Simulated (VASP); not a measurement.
# Ba: surface energy and work function by face, part 5 of 6

How do surface energy, work function and relaxation of Ba depend on the face?

VASP 6.6.1; PBEsol; plane waves and PAW (Ba_sv).

So far. Step 5 (Vacuum level and density of states, 7 atoms, face …): The vacuum level lies 2.43 eV above the Fermi level at the upper face; both faces agree, as the slab has next to no dipole. Step 6 (Surface relaxation, 9 atoms, face Ba(100)): The run ended after 4 ionic steps, 0.015 eV below its first step, once the forces on the free atoms met EDIFFG = -0.03.

### Step 7. Potential and states of the slab, 9 atoms, face Ba(100)

File INCAR:

```
SYSTEM = Ba
PREC = Normal
ENCUT = 320
EDIFF = 1E-06
NELM = 120
ISMEAR = 1
SIGMA = 0.15
LREAL = .FALSE.
ALGO = Fast
GGA = PS
NBANDS = 55
LORBIT = 11
LWAVE = .FALSE.
LCHARG = .TRUE.
KPAR = 4
IDIPOL = 3
LDIPOL = .TRUE.
DIPOL = 0.5 0.5 0.5
LVHAR = .TRUE.
LVACPOTAV = .TRUE.
NEDOS = 1500
```

File POSCAR:

```
Ba
1.0
    4.8939373562      0.0000000000      0.0000000000
    0.0000000000      4.8939373562      0.0000000000
    0.0000000000      0.0000000000     34.5757494248
Ba
9
Direct
    0.0000000000      0.0000000000      0.2161129348
    0.5000000000      0.5000000000      0.2892395729
    0.0000000000      0.0000000000      0.3571742426
    0.5000000000      0.5000000000      0.4296345237
    0.0000000000      0.0000000000      0.5000000000
    0.5000000000      0.5000000000      0.5703654763
    0.0000000000      0.0000000000      0.6428257574
    0.5000000000      0.5000000000      0.7107604271
    0.0000000000      0.0000000000      0.7838870652
```

File KPOINTS:

```
Automatic mesh
0
Gamma
6 6 1
0 0 0
```

PAW data sets: Ba_sv (PBE family, release 64).

Launch:

```bash
$ mpirun -np 4 vasp_std
```

The log of the run:

```text
[... set-up lines as in an earlier step ...]
 entering main loop
       N       E                     dE             d eps       ncg     rms          rms(c)
DAV:   1     0.742735962968E+03    0.74274E+03   -0.27880E+04  1228   0.878E+02
DAV:   2     0.667644784293E+02   -0.67597E+03   -0.66863E+03  1487   0.242E+02
DAV:   3    -0.149939736366E+02   -0.81758E+02   -0.80404E+02  1641   0.842E+01
DAV:   4    -0.199371487046E+02   -0.49432E+01   -0.48986E+01  1680   0.187E+01
DAV:   5    -0.201470024205E+02   -0.20985E+00   -0.20866E+00  1760   0.357E+00    0.590E+00
RMM:   6    -0.242654397161E+02   -0.41184E+01   -0.28081E+01  1479   0.512E+00    0.660E+00
RMM:   7    -0.183229694805E+02    0.59425E+01   -0.33371E+00  1467   0.319E+00    0.289E+00
RMM:   8    -0.181402172177E+02    0.18275E+00   -0.18597E+00  1508   0.209E+00    0.147E+00
RMM:   9    -0.181618814819E+02   -0.21664E-01   -0.12982E+00  1590   0.124E+00    0.483E-01
RMM:  10    -0.181712118729E+02   -0.93304E-02   -0.33678E-01  1544   0.685E-01    0.269E-01
RMM:  11    -0.181825209010E+02   -0.11309E-01   -0.17136E-01  1568   0.446E-01    0.210E-01
RMM:  12    -0.181940115062E+02   -0.11491E-01   -0.10108E-01  1528   0.257E-01    0.115E-01
RMM:  13    -0.181990384996E+02   -0.50270E-02   -0.51674E-02  1572   0.189E-01    0.696E-02
RMM:  14    -0.182036957419E+02   -0.46572E-02   -0.38046E-02  1628   0.129E-01    0.408E-02
RMM:  15    -0.182060885430E+02   -0.23928E-02   -0.21409E-02  1560   0.859E-02    0.237E-02
RMM:  16    -0.182072906181E+02   -0.12021E-02   -0.14937E-02  1578   0.682E-02    0.122E-02
RMM:  17    -0.182084116497E+02   -0.11210E-02   -0.10378E-02  1497   0.462E-02    0.989E-03
RMM:  18    -0.182093302241E+02   -0.91857E-03   -0.70916E-03  1413   0.373E-02    0.698E-03
RMM:  19    -0.182100873203E+02   -0.75710E-03   -0.54697E-03  1217   0.296E-02    0.655E-03
RMM:  20    -0.182105694328E+02   -0.48211E-03   -0.39461E-03  1265   0.251E-02    0.490E-03
RMM:  21    -0.182109357500E+02   -0.36632E-03   -0.30793E-03  1213   0.202E-02    0.467E-03
RMM:  22    -0.182111742434E+02   -0.23849E-03   -0.22544E-03  1215   0.181E-02    0.377E-03
RMM:  23    -0.182113535072E+02   -0.17926E-03   -0.18233E-03  1048   0.126E-02    0.506E-03
RMM:  24    -0.182114945623E+02   -0.14106E-03   -0.14060E-03   835   0.981E-03    0.775E-03
RMM:  25    -0.182116035060E+02   -0.10894E-03   -0.11321E-03   880   0.816E-03    0.766E-03
RMM:  26    -0.182116901547E+02   -0.86649E-04   -0.90657E-04  1002   0.729E-03    0.778E-03
RMM:  27    -0.182117618975E+02   -0.71743E-04   -0.73633E-04   813   0.589E-03    0.848E-03
RMM:  28    -0.182118223981E+02   -0.60501E-04   -0.61469E-04   732   0.501E-03    0.940E-03
RMM:  29    -0.182118720322E+02   -0.49634E-04   -0.50372E-04   664   0.432E-03    0.102E-02
RMM:  30    -0.182119127065E+02   -0.40674E-04   -0.42783E-04   797   0.408E-03    0.106E-02
RMM:  31    -0.182119513368E+02   -0.38630E-04   -0.35989E-04   633   0.345E-03    0.122E-02
RMM:  32    -0.182119718299E+02   -0.20493E-04   -0.30002E-04   990   0.439E-03    0.105E-02
RMM:  33    -0.182119892760E+02   -0.17446E-04   -0.24925E-04  1025   0.454E-03    0.883E-03
RMM:  34    -0.182120095319E+02   -0.20256E-04   -0.21315E-04   741   0.321E-03    0.915E-03
RMM:  35    -0.182120229315E+02   -0.13400E-04   -0.16944E-04   941   0.346E-03    0.824E-03
RMM:  36    -0.182120380699E+02   -0.15138E-04   -0.15219E-04   649   0.255E-03    0.852E-03
RMM:  37    -0.182120442288E+02   -0.61589E-05   -0.12150E-04  1094   0.471E-03    0.545E-03
RMM:  38    -0.182120541990E+02   -0.99702E-05   -0.11235E-04   860   0.307E-03    0.472E-03
RMM:  39    -0.182120610188E+02   -0.68198E-05   -0.79608E-05   997   0.315E-03    0.355E-03
RMM:  40    -0.182120687499E+02   -0.77311E-05   -0.77557E-05   668   0.216E-03    0.379E-03
RMM:  41    -0.182120742303E+02   -0.54804E-05   -0.52604E-05   575   0.174E-03    0.439E-03
WARNING in EDDRMM: call to ZHEGV failed, returncode =   8  4     46
RMM:  42    -0.182120792980E+02   -0.50677E-05   -0.50076E-05   519   0.150E-03    0.465E-03
RMM:  43    -0.182120827377E+02   -0.34397E-05   -0.33319E-05   498   0.138E-03    0.498E-03
RMM:  44    -0.182120859448E+02   -0.32071E-05   -0.31971E-05   488   0.127E-03    0.509E-03
RMM:  45    -0.182120878391E+02   -0.18943E-05   -0.18927E-05   477   0.118E-03    0.520E-03
RMM:  46    -0.182120895634E+02   -0.17243E-05   -0.18083E-05   487   0.114E-03    0.516E-03
RMM:  47    -0.182120903620E+02   -0.79860E-06   -0.70207E-06   462   0.109E-03
 [... a notice as in an earlier step ...]

   1 F= -.18212090E+02 E0= -.18215781E+02  d E =0.110729E-01
```

Wall time 2.1 min (4 MPI ranks of Intel Xeon Platinum 8488C (Sapphire Rapids), shared host); peak memory 1.6 GiB.

Parts of OUTCAR (step 7):

```text
   NELECT =      90.0000    total number of electrons

 E-fermi :   0.3488

 k-point     1 :       0.0000    0.0000    0.0000
  band No.  band energies     occupation
    ...
     44      -0.2273      2.00000
     45      -0.1013      2.00019
     46      -0.0557      2.00092
     47       0.0054      2.00563
     48       0.1564      2.06997
     49       0.5503     -0.06726
     50       0.9676     -0.00000
     51       1.5219     -0.00000
     52       2.1355     -0.00000
     53       2.1541     -0.00000
    ...

  Total       -1.2381295     -1.2381295      0.0561175      0.0000000      0.0000000      0.0000000
  in kB       -2.3954563     -2.3954563      0.1085727      0.0000000      0.0000000      0.0000000
  external PRESSURE =      -1.5607799 kB  Pullay stress =       0.0000000 kB

 POSITION                                       TOTAL-FORCE (eV/Angst)
 -----------------------------------------------------------------------------------
      0.00000      0.00000      7.47227         0.000000     -0.000000     -0.009176
      2.44697      2.44697     10.00067        -0.000000      0.000000      0.018024
      0.00000      0.00000     12.34957         0.000000      0.000000     -0.005588
      2.44697      2.44697     14.85494         0.000000      0.000000     -0.017895
      0.00000      0.00000     17.28787         0.000000      0.000000     -0.000000
      2.44697      2.44697     19.72081         0.000000      0.000000      0.017895
      0.00000      0.00000     22.22618        -0.000000     -0.000000      0.005588
      2.44697      2.44697     24.57507        -0.000000     -0.000000     -0.018024
      0.00000      0.00000     27.10348        -0.000000      0.000000      0.009176
 -----------------------------------------------------------------------------------
    total drift:                                0.000000     -0.000000      0.000000

  FREE ENERGIE OF THE ION-ELECTRON SYSTEM (eV)
  ---------------------------------------------------
  free  energy   TOTEN  =       -18.2120903620 eV

  energy  without entropy=      -18.2231632503  energy(sigma->0) =      -18.21578132

 vacuum level on the upper side and lower side of the slab         2.727         2.727

[... 8 parts as in an earlier step ...]

[... 10 further parts left out ...]
```

This step gave:

| Quantity | Value |
| --- | --- |
| electronic cycles | 47 |
| Fermi energy | 0.3488 eV |
| vacuum levels | 2.727, 2.727 eV |
| work functions of the upper and lower face | 2.378, 2.378 eV |

The planar average of the electrostatic potential oscillates, so the rows of the table below give means over windows of 2.48 Å about each position, cut where the curve ends. Its maxima inside the range that stand out by 2 % of the span (Å: eV): 8.8: -0.557, 11.1: -1.10, 13.6: -0.521, 16.1: -0.800, 18.5: -0.800, 21.0: -0.521, 23.4: -1.10, 25.8: -0.557. Its minima: 7.5: -3.27, 10.0: -2.71, 12.3: -2.87, 14.9: -2.85, 17.3: -2.83, 19.7: -2.85, 22.3: -2.87, 24.5: -2.71, 27.1: -3.27.

Zero at the Fermi level. The planar average of the electrostatic potential by height; means over each step:

height (Å), planar average of the electrostatic potential (eV) and a bar from the least value:
```
     1.24       2.38 ##############################
     3.72       2.32 ##############################
     6.20      -0.02 #############
     8.68      -1.74 ##
    11.16      -1.98 
    13.64      -1.65 ##
    16.12      -1.82 #
    18.60      -1.82 #
    21.08      -1.65 ##
    23.56      -1.96 
    26.04      -1.78 #
    28.52       0.29 ################
    31.00       2.34 ##############################
    33.48       2.38 ##############################
```

Density of states in the PAW spheres, an atom over height of the layer and energy from the Fermi level.

Values in states/eV, 22 rows by 9 columns, each cell a mean:
```
0.494 0.419 0.346 0.435 0.418 0.435 0.346 0.419 0.494
0.352 0.474 0.410 0.420 0.441 0.420 0.410 0.474 0.352
0.386 0.474 0.446 0.419 0.425 0.419 0.446 0.474 0.386
0.230 0.296 0.329 0.330 0.328 0.330 0.329 0.296 0.230
0.095 0.101 0.098 0.101 0.103 0.101 0.098 0.101 0.095
0.057 0.069 0.072 0.076 0.074 0.076 0.072 0.069 0.057
0.029 0.036 0.029 0.027 0.030 0.027 0.029 0.036 0.029
0.013 0.023 0.026 0.024 0.022 0.024 0.026 0.023 0.013
0.002 0.004 0.005 0.006 0.006 0.006 0.005 0.004 0.002
0.000 0.000 0.000 0.000 0.000 0.000 0.000 0.000 0.000
0.000 0.000 0.000 0.000 0.000 0.000 0.000 0.000 0.000
0.000 0.000 0.000 0.000 0.000 0.000 0.000 0.000 0.000
0.000 0.000 0.000 0.000 0.000 0.000 0.000 0.000 0.000
0.000 0.000 0.000 0.000 0.000 0.000 0.000 0.000 0.000
0.000 0.000 0.000 0.000 0.000 0.000 0.000 0.000 0.000
0.000 0.000 0.000 0.000 0.000 0.000 0.000 0.000 0.000
0.000 0.000 0.000 0.000 0.000 0.000 0.000 0.000 0.000
0.000 0.000 0.000 0.000 0.000 0.000 0.000 0.000 0.000
0.000 0.000 0.000 0.000 0.000 0.000 0.000 0.000 0.000
0.000 0.000 0.000 0.000 0.000 0.000 0.000 0.000 0.000
0.000 0.000 0.000 0.000 0.000 0.000 0.000 0.000 0.000
0.000 0.000 0.000 0.000 0.000 0.000 0.000 0.000 0.000
```
Columns: height of the layer (Å) from 7.5 to 27.1 (not evenly spaced); rows upwards: energy from the Fermi level (eV) from -7.9 to 0.5.

Valence density in the ca plane at fractional y = 0.000, with atoms of Ba within 0.2 Å of it. It is the smooth field of the valence electrons, not physical close to the nuclei.

Values in e/Å³, 7 rows by 16 columns, each cell a mean:
```
0.7 1.2 0.5 0.0 0.1 0.8 1.2 0.4 0.0 0.1 0.9 1.2 0.3 0.0 0.0 0.0
0.2 0.5 0.1 0.0 0.0 0.2 0.5 0.1 0.0 0.1 0.3 0.4 0.1 0.0 0.0 0.0
0.0 0.1 0.0 0.0 0.0 0.0 0.1 0.0 0.0 0.0 0.1 0.1 0.0 0.0 0.0 0.0
0.0 0.0 0.0 0.0 0.0 0.0 0.0 0.0 0.0 0.0 0.0 0.0 0.0 0.0 0.0 0.0
0.1 0.1 0.1 0.0 0.0 0.1 0.1 0.1 0.0 0.0 0.1 0.1 0.0 0.0 0.0 0.0
0.3 0.8 0.2 0.0 0.0 0.4 0.8 0.2 0.0 0.1 0.4 0.7 0.1 0.0 0.0 0.0
0.8 1.0 0.6 0.0 0.1 0.9 1.1 0.5 0.1 0.1 1.0 1.1 0.4 0.0 0.0 0.0
```
Columns run along c (16.0 Å, from fractional 0.47 to 0.93 of the cell), rows up along a (4.9 Å). Atoms in or near the plane, at fractional coordinates: Ba at (0.50, 0.00), Ba at (0.64, 0.00), Ba at (0.78, 0.00).

The map of layer states is cut here 0.5 eV above the Fermi level, so it leaves out the states above that.

The vacuum level lies 2.38 eV above the Fermi level at the upper face; both faces agree, as the slab has next to no dipole.

The program found no field-free point at its default tolerance, but its printed level agrees with the flat part of the planar average.

On this mesh the fine structure of the density of states is sampling noise, and high empty states may be cut by the number of bands.

### Step 8. Surface relaxation, 11 atoms, face Ba(111)

System of this step: Ba(111). The cell holds 11 atoms: 11 Ba. Cell: a = 6.921 Å, b = 6.921 Å, c = 29.128 Å, α = 90.0°, β = 90.0°, γ = 60.0°. It derives from Ba. 11 layers of bcc Ba, cut at this functional's lattice. Vacuum lies along c.

File INCAR:

```
SYSTEM = Ba
PREC = Normal
ENCUT = 320
EDIFF = 1E-05
NELM = 120
ISMEAR = 1
SIGMA = 0.15
LREAL = .FALSE.
ALGO = Fast
GGA = PS
NBANDS = 68
LORBIT = 11
LWAVE = .FALSE.
LCHARG = .FALSE.
KPAR = 4
IBRION = 2
NSW = 40
ISIF = 2
EDIFFG = -0.03
POTIM = 0.4
MAXMIX = 40
```

File POSCAR:

```
Ba
1.0
    6.9210725825      0.0000000000      0.0000000000
    3.4605362913      5.9938246779      0.0000000000
    0.0000000000      0.0000000000     29.1275802500
Ba
11
Direct
    0.6666666700      0.6666666700      0.2574879200
    0.0000000000      0.0000000000      0.3059903300
    0.3333333300      0.3333333300      0.3544927500
    0.6666666700      0.6666666700      0.4029951700
    0.0000000000      0.0000000000      0.4514975800
    0.3333333300      0.3333333300      0.5000000000
    0.6666666700      0.6666666700      0.5485024200
    0.0000000000      0.0000000000      0.5970048300
    0.3333333300      0.3333333300      0.6455072500
    0.6666666700      0.6666666700      0.6940096700
    0.0000000000      0.0000000000      0.7425120800
```

KPOINTS is that of step 7.

Launch:

```bash
$ mpirun -np 4 vasp_std
```

The log of the run:

```text
[banner, memory and clock lines left out]
running    4 mpi-ranks, on    1 nodes
[...]
[... a notice as in an earlier step ...]

 LDA part: xc-table for (Slater+PW92), standard interpolation
 POSCAR, INCAR and KPOINTS ok, starting setup
[...]
entering main loop
       N       E                     dE             d eps       ncg     rms          rms(c)
DAV:   1     0.915325872033E+03    0.91533E+03   -0.33313E+04  1104   0.848E+02
DAV:   2     0.908944206031E+02   -0.82443E+03   -0.81227E+03  1300   0.237E+02
DAV:   3    -0.184641382968E+02   -0.10936E+03   -0.10813E+03  1352   0.862E+01
DAV:   4    -0.245182852353E+02   -0.60541E+01   -0.59616E+01  1456   0.191E+01
[...]
RMM:  25    -0.211936922715E+02   -0.17537E-04   -0.18103E-04   398   0.654E-03    0.221E-03
RMM:  26    -0.211937049120E+02   -0.12641E-04   -0.12100E-04   375   0.560E-03    0.345E-03
RMM:  27    -0.211937124931E+02   -0.75811E-05   -0.74948E-05   371   0.498E-03
   1 F= -.21193712E+02 E0= -.21200478E+02  d E =-.211937E+02
[... from here on, the cycles between the ionic steps are left out ...]
   2 F= -.21203411E+02 E0= -.21210373E+02  d E =-.969894E-02
   3 F= -.21229936E+02 E0= -.21236997E+02  d E =-.362233E-01
   4 F= -.21270540E+02 E0= -.21277465E+02  d E =-.768276E-01
   5 F= -.21300374E+02 E0= -.21306624E+02  d E =-.106661E+00
   6 F= -.21300561E+02 E0= -.21306866E+02  d E =-.106848E+00
   7 F= -.21308031E+02 E0= -.21314084E+02  d E =-.747035E-02
   8 F= -.21313627E+02 E0= -.21319178E+02  d E =-.130667E-01
[...]
reached required accuracy - stopping structural energy minimisation
```

It took 11 min on 4 MPI ranks; peak memory 2 GiB.

From OUTCAR (step 8):

```text
  Total       -1.0048217     -1.0048217     -0.3877698     -0.0000000     -0.0000000      0.0000000
  in kB       -1.3323482     -1.3323482     -0.5141653     -0.0000000     -0.0000000      0.0000000
  external PRESSURE =      -1.0596205 kB  Pullay stress =       0.0000000 kB

 POSITION                                       TOTAL-FORCE (eV/Angst)
 -----------------------------------------------------------------------------------
      6.92107      3.99588      7.45676         0.000000     -0.000000      0.005448
      0.00000      0.00000      9.18710        -0.000000      0.000000      0.020059
      3.46054      1.99794     10.15744        -0.000000      0.000000      0.026956
      6.92107      3.99588     11.67402        -0.000000     -0.000000     -0.023296
      0.00000      0.00000     13.25008        -0.000000      0.000000     -0.005360
      3.46054      1.99794     14.56379         0.000000     -0.000000     -0.000000
      6.92107      3.99588     15.87750        -0.000000      0.000000      0.005360
      3.46054      5.99382     17.45356         0.000000      0.000000      0.023296
      3.46054      1.99794     18.97014         0.000000     -0.000000     -0.026956
      6.92107      3.99588     19.94048         0.000000     -0.000000     -0.020059
      3.46054      5.99382     21.67082        -0.000000      0.000000     -0.005448
 -----------------------------------------------------------------------------------
    total drift:                               -0.000025     -0.000014     -0.000010

  FREE ENERGIE OF THE ION-ELECTRON SYSTEM (eV)
  ---------------------------------------------------
  free  energy   TOTEN  =       -21.3136273008 eV

  energy  without entropy=      -21.3302802343  energy(sigma->0) =      -21.31917828

[... 1 part as in an earlier step ...]

[... 3 further parts left out ...]
[key lines of the parts left out:]
E-fermi :  -0.0584
```

The run keeps the 12 symmetry operations of its start, so it cannot find a distortion of lower symmetry.

Relaxation path:

| step | energy less that of the first step (eV) | largest force (eV/Å) |
| --- | --- | --- |
| 1 | 0.0000 | 0.2867 |
| 2 | -0.0097 | 0.2809 |
| 3 | -0.0362 | 0.2403 |
| 4 | -0.0768 | 0.1700 |
| 5 | -0.1067 | 0.1313 |
| 6 | -0.1068 | 0.1247 |
| 7 | -0.1143 | 0.0867 |
| 8 | -0.1199 | 0.0270 |

The atoms that moved most (Å):

```csv
atom,dx,dy,dz,length
Ba10,0.000,0.000,-0.274,0.274
Ba2,0.000,0.000,0.274,0.274
Ba9,0.000,0.000,0.168,0.168
Ba3,0.000,0.000,-0.168,0.168
Ba7,0.000,0.000,-0.099,0.099
Ba5,0.000,0.000,0.099,0.099
Ba4,0.000,0.000,-0.064,0.064
Ba8,0.000,0.000,0.064,0.064
```

Final coordinates:

```xyz
11
Lattice="6.9211 0.0000 0.0000 3.4605 5.9938 0.0000 0.0000 0.0000 29.1276" Properties=species:S:1:pos:R:3
Ba    6.9211    3.9959    7.4568
Ba    0.0000    0.0000    9.1871
Ba    3.4605    1.9979   10.1574
Ba    6.9211    3.9959   11.6740
Ba    0.0000    0.0000   13.2501
Ba    3.4605    1.9979   14.5638
Ba    6.9211    3.9959   15.8775
Ba    0.0000    0.0000   17.4536
Ba    3.4605    1.9979   18.9701
Ba    6.9211    3.9959   19.9405
Ba    0.0000    0.0000   21.6708
```

The run ended after 8 ionic steps, 0.120 eV below its first step, once the forces on the free atoms met EDIFFG = -0.03.

(Continued in part 6 of 6.)

[Lines on the potential files, build, host, timing and source positions are cut from VASP's logs without a mark.]

[Logs are printed without paths, hosts, clocks, repeated set-up lines and the standing remarks that a program may print on its own settings, such as how far it seeks lower states.]

[Hosts, paths, dates, database ids (printed as entryN), source tags and the programs' standing remarks are cut or masked in the printed files.]

[Runs that stopped without an error message from VASP are left out.]

[In band tables of VASP the shares of atoms and orbitals are scaled to a sum of 1 inside the atoms' spheres.]
